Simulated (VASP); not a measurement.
OSZICAR of a VASP run on Cu3Au (L1_2):

**OSZICAR**
```
       N       E                     dE             d eps       ncg     rms          rms(c)
DAV:   1     0.349044355671E+03    0.34904E+03   -0.19796E+04  1860   0.258E+03
DAV:   2     0.168932807063E+02   -0.33215E+03   -0.32308E+03  1824   0.434E+02
DAV:   3    -0.160957509952E+02   -0.32989E+02   -0.31568E+02  2420   0.173E+02
DAV:   4    -0.171886937774E+02   -0.10929E+01   -0.10860E+01  2620   0.339E+01
DAV:   5    -0.171979400904E+02   -0.92463E-02   -0.92422E-02  2708   0.304E+00    0.152E+01
DAV:   6    -0.157625127694E+02    0.14354E+01   -0.27112E+01  2088   0.117E+02    0.749E+00
DAV:   7    -0.146077520769E+02    0.11548E+01   -0.70170E+00  2224   0.866E+01    0.473E+00
DAV:   8    -0.146062057780E+02    0.15463E-02   -0.47230E-01  2468   0.788E+00    0.322E+00
DAV:   9    -0.146146953405E+02   -0.84896E-02   -0.34603E-01  2796   0.141E+01    0.214E+00
DAV:  10    -0.145786358726E+02    0.36059E-01   -0.17432E-01  2950   0.114E+01    0.174E-01
DAV:  11    -0.145797643029E+02   -0.11284E-02   -0.16321E-02  2606   0.148E+00    0.239E-01
DAV:  12    -0.145795893651E+02    0.17494E-03   -0.35494E-04  2766   0.246E-01    0.975E-02
DAV:  13    -0.145795353348E+02    0.54030E-04   -0.23308E-04  2674   0.160E-01    0.222E-02
DAV:  14    -0.145795351195E+02    0.21531E-06   -0.18529E-05  2302   0.436E-02    0.120E-02
DAV:  15    -0.145795351633E+02   -0.43802E-07   -0.70015E-07  2028   0.119E-02
   1 F= -.13906664E+02 E0= -.13906420E+02  d E =-.139067E+02
       N       E                     dE             d eps       ncg     rms          rms(c)
DAV:   1    -0.147585462521E+02   -0.17901E+00   -0.29519E+00  2030   0.315E+01    0.353E+00
DAV:   2    -0.146488701277E+02    0.10968E+00   -0.17179E+00  1998   0.309E+01    0.171E+00
DAV:   3    -0.145745713732E+02    0.74299E-01   -0.41357E-01  2032   0.192E+01    0.671E-01
DAV:   4    -0.145726596742E+02    0.19117E-02   -0.20407E-02  2670   0.186E+00    0.540E-01
DAV:   5    -0.145710278902E+02    0.16318E-02   -0.79683E-03  2870   0.207E+00    0.180E-01
DAV:   6    -0.145705979809E+02    0.42991E-03   -0.12284E-03  2750   0.604E-01    0.102E-01
DAV:   7    -0.145705326525E+02    0.65328E-04   -0.45136E-04  2782   0.328E-01    0.114E-02
DAV:   8    -0.145705319036E+02    0.74896E-06   -0.44612E-05  2014   0.693E-02    0.429E-03
DAV:   9    -0.145705320839E+02   -0.18032E-06   -0.96841E-07  2464   0.162E-02    0.539E-03
DAV:  10    -0.145705317351E+02    0.34880E-06   -0.28484E-07  1298   0.160E-02    0.258E-04
DAV:  11    -0.145705317380E+02   -0.29459E-08   -0.11541E-07  1020   0.411E-03
   2 F= -.13907597E+02 E0= -.13907224E+02  d E =-.932481E-03
       N       E                     dE             d eps       ncg     rms          rms(c)
DAV:   1    -0.146052365922E+02   -0.34705E-01   -0.48292E-01  2028   0.129E+01    0.137E+00
DAV:   2    -0.145859984191E+02    0.19238E-01   -0.24939E-01  1952   0.119E+01    0.614E-01
DAV:   3    -0.145764030894E+02    0.95953E-02   -0.58425E-02  2052   0.680E+00    0.297E-01
DAV:   4    -0.145758329012E+02    0.57019E-03   -0.24119E-03  2746   0.856E-01    0.210E-01
DAV:   5    -0.145755639410E+02    0.26896E-03   -0.12467E-03  2856   0.831E-01    0.836E-02
DAV:   6    -0.145754951552E+02    0.68786E-04   -0.23833E-04  2774   0.282E-01    0.330E-02
DAV:   7    -0.145754912865E+02    0.38687E-05   -0.68864E-05  2792   0.120E-01    0.701E-03
DAV:   8    -0.145754919770E+02   -0.69048E-06   -0.64266E-06  2030   0.288E-02    0.142E-03
DAV:   9    -0.145754919046E+02    0.72396E-07   -0.18921E-07  1312   0.848E-03
   3 F= -.13908574E+02 E0= -.13908254E+02  d E =-.190949E-02
```

Which electronic solver shows in the log?

It is blocked Davidson (ALGO = Normal, or the opening steps of other solvers). The INCAR had ALGO = Normal.

Can the final energy be trusted as converged?

Self-consistency was reached. It stopped with EDIFF = 1E-7, NELM = 100, NSW = 40 and EDIFFG = -0.01 after 3 ionic steps (PBE GGA, plane waves, VASP's PBE PAW potentials (set 64)).

The compound is Cu3Au in the L1_2 structure. This run relaxes it under an external pressure of 2 GPa. Symmetry was kept, so distortions that lower it aren't found.
